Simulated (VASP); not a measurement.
Data:

```
CELL_PARAMETERS angstrom
      4.03323     0.00000     0.00000
      0.00000     4.03323     0.00000
      0.00000     0.00000     4.03323
ATOMIC_POSITIONS crystal
  K  0.00000 0.00000 0.00000
  Zn 0.50000 0.50000 0.50000
  F  0.50000 0.00000 0.50000
  F  0.00000 0.50000 0.50000
  F  0.50000 0.50000 0.00000
```

Method: SCAN meta-GGA, VASP's PBE PAW potentials (set 64) (plane waves; VASP). Numerical set-up: 520 eV cut-off, 6×6×6 Γ-centred mesh, tetrahedra with Blöchl corrections, potentials K_sv Zn F.

Task: The job: KZnF₃ (cubic perovskite), 5 atoms, SCAN, static run, 520 eV, 6×6×6 Γ-centred mesh, then bands along six high-symmetry lines with 10 k-points each. Roughly how much core time does it take on a busy server core?

Result: About 3 core-minutes (one run on a shared machine, a rough figure). It had 20 irreducible k-points on the mesh, 25 bands, up to 1791 plane waves and 27 electronic steps.

The compound is KZnF3 in the cubic perovskite structure. It was relaxed first.
